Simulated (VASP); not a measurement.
VASP runs on CuAs (a trial cell in the CsCl structure, space group Pm-3m) share one base input (PBE GGA, plane waves, VASP's PBE PAW potentials (set 64)) and change the settings named in each case.

File KPOINTS:
```
Regular mesh
0
Gamma
  8 8 8
0 0 0
```

POSCAR:
```
CuAs
1
    2.9899140000     0.0000000000     0.0000000000
    0.0000000000     2.9899140000     0.0000000000
    0.0000000000     0.0000000000     2.9899140000
Cu As
1 1
Direct
  0.0000000000   0.0000000000   0.0000000000
  0.5000000000   0.5000000000   0.5000000000
```

### INCAR
```
SYSTEM = CuAs
PREC = Accurate
ENCUT = 400
EDIFF = 1E-6
NELM = 100
ALGO = Normal
LREAL = .FALSE.
LASPH = .TRUE.
ISMEAR = 0
SIGMA = 0.05
GGA = PE
LMAXMIX = 4
LWAVE = .FALSE.
LCHARG = .FALSE.
ISIF = 2
```

POTCAR, in this order: Cu As (PBE.64 set). Program: vasp_std.

```tsv
change	E(σ→0) (eV/atom)	pressure (GPa)	−TS (eV)
base run	-3.7807	23.05	-0.0015
ISMEAR = 1, SIGMA = 0.01	-3.7804	23.07	-0.0001
ISMEAR = 1, SIGMA = 0.02	-3.7804	23.07	-0.0002
SIGMA = 0.3	-3.7806	22.89	-0.0361
ISMEAR = 2, SIGMA = 0.1	-3.7807	23.05	-0.0008
ISMEAR = 1, SIGMA = 0.1	-3.7808	23.06	-0.0007
ISMEAR = -1, SIGMA = 0.5	-3.7774	24.03	-0.6775
ISMEAR = -5, SIGMA removed	…	…	0.0000
ISMEAR = -4, SIGMA removed	…	…	0.0000
```

### Question
Complete the blanks.

### Answer

- ISMEAR = -4, SIGMA removed, E(σ→0) (eV/atom): -3.6729
- ISMEAR = -4, SIGMA removed, pressure (GPa): 24.94
- ISMEAR = -5, SIGMA removed, E(σ→0) (eV/atom): -3.7764
- ISMEAR = -5, SIGMA removed, pressure (GPa): 23.68

Left out are runs that ran out of time, are held back, or changed the cell or the kind of run, fixed moments of cells without a moment, rows past the twelfth, gaps on odd meshes, pressures of charged cells and columns that move by less than the noise.

The structure was generated: CuAs was put into the CsCl type (Pm-3m), which need not be its known phase. The cell was not relaxed at this level. All runs use the 8 × 8 × 8 mesh. ISMEAR = -4 is the linear tetrahedron method without Blöchl's corrections, so its higher energy is mainly an interpolation error of this mesh, which shrinks as the mesh gets denser.
